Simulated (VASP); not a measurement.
# NaCrO₂ (space group R-3m): computed properties

Computed with LDA (Ceperley-Alder, Perdew-Zunger), VASP's LDA PAW potentials (set 64) (plane waves; VASP 6.6.1).

```yaml
space_group: R-3m (166)
cell: a = 2.951 Å, b = 2.951 Å, c = 15.497 Å, α = 90.00°, β = 90.00°, γ = 120.00°
volume_per_atom: 9.74 Å^3/atom
band gap (over mesh and band path): 0.64 eV
smallest direct gap (over mesh and band path): 0.86 eV
cell_moment: 3.00 μB
band_gap_with_spin_orbit_coupling: 0.66 eV
density: 4.56 g/cm³
```

Space group R-3m, hexagonal axes (No. 166); a = 2.951 Å, b = 2.951 Å, c = 15.497 Å, α = 90.00°, β = 90.00°, γ = 120.00°

```csv
atom,site,symmetry,x,y,z
Na,3b,-3m,0.0000,0.0000,0.5000
Cr,3a,-3m,0.0000,0.0000,0.0000
O,6c,3m,0.0000,0.0000,0.2677
```
(The calculation used a cell of 4 atoms; values per cell refer to that cell.)

The path is coarsely sampled, so an indirect gap can come out somewhat too large. The run has a spin-polarised start. With one Cr per cell, the order is ferromagnetic. Other spin orders were not tried in this run.

The structure comes from a computed database's NaCrO2 entry (R-3m); how it stands against other phases isn't given here. It was relaxed first. Symmetry was kept, so distortions that lower it aren't found.
